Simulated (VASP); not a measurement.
VASP runs on InSe (space group R3m) share one base input (LDA (Ceperley-Alder, Perdew-Zunger), plane waves, VASP's LDA PAW potentials (set 64)) and change the settings named in each case.

KPOINTS:
```
Automatic mesh
0
G
6 6 6
0 0 0
```

**POSCAR**
```
InSe
1
    2.0233450000     1.1681790000     8.6085230000
   -2.0233450000     1.1681790000     8.6085230000
    0.0000000000    -2.3363580000     8.6085230000
In Se
2 2
Direct
  0.1103500000   0.1103500000   0.1103500000
  0.0018300000   0.0018300000   0.0018300000
  0.6197130000   0.6197130000   0.6197130000
  0.8258070000   0.8258070000   0.8258070000
```

### INCAR
```
# general
SYSTEM =InSe
PREC   =Accurate
ENCUT  =300
LREAL  =.FALSE.
LASPH  =.TRUE.

# electronic loop
EDIFF  =1E-6
NELM   =100
ALGO   =Normal
LMAXMIX=4

# smearing
ISMEAR =0
SIGMA  =0.01

# ions
ISIF   =2

# output
LWAVE  =.FALSE.
LCHARG =.FALSE.
```

POTCAR, in this order: In_d Se (LDA.64 set). Program: vasp_std.

| change | E(σ→0) (eV/atom) | pressure (GPa) | largest force (eV/Å) | gap on the mesh (eV) |
|---|---|---|---|---|
| base run | -4.1493 | -2.46 | 0.133 | 0.22 |
| GGA = PS, POTCAR In_d Se (PBE.64 set) | -3.8948 | -0.97 | 0.099 | 0.33 |
| GGA_COMPAT = .FALSE., LNONCOLLINEAR = .TRUE., LSORBIT = .TRUE., MAGMOM = 0.0 0.0 0.0 0.0 0.0 0.0 0.0 0.0 0.0 0.0 0.0 0.0, program vasp_ncl | -4.1785 | (withheld) | (withheld) | (withheld) |
| KPOINTS 4×4×4 Γ-centred mesh | -4.1313 | -2.26 | 0.128 | 0.21 |

Task: Fill in the missing entries.

Result: 
- GGA_COMPAT = .FALSE., LNONCOLLINEAR = .TRUE., LSORBIT = .TRUE., MAGMOM = 0.0 0.0 0.0 0.0 0.0 0.0 0.0 0.0 0.0 0.0 0.0 0.0, program vasp_ncl, pressure (GPa): -2.48
- GGA_COMPAT = .FALSE., LNONCOLLINEAR = .TRUE., LSORBIT = .TRUE., MAGMOM = 0.0 0.0 0.0 0.0 0.0 0.0 0.0 0.0 0.0 0.0 0.0 0.0, program vasp_ncl, largest force (eV/Å): 0.134
- GGA_COMPAT = .FALSE., LNONCOLLINEAR = .TRUE., LSORBIT = .TRUE., MAGMOM = 0.0 0.0 0.0 0.0 0.0 0.0 0.0 0.0 0.0 0.0 0.0 0.0, program vasp_ncl, gap on the mesh (eV): 0.19

Energies of different potentials or functionals have different zeros.  Unless said otherwise, spin-orbit coupling is left out, though it shifts the bands of the heavy elements here. At 300 eV the pressure can carry a Pulay error.

Left out are runs that ran out of time, are held back, or changed the cell or the kind of run, fixed moments of cells without a moment, rows past the twelfth, gaps on odd meshes, pressures of charged cells and columns that move by less than the noise.

The structure comes from a computed database's InSe entry (R3m); how it stands against other phases isn't given here. The cell was not relaxed at this level, forces remain on its atoms.
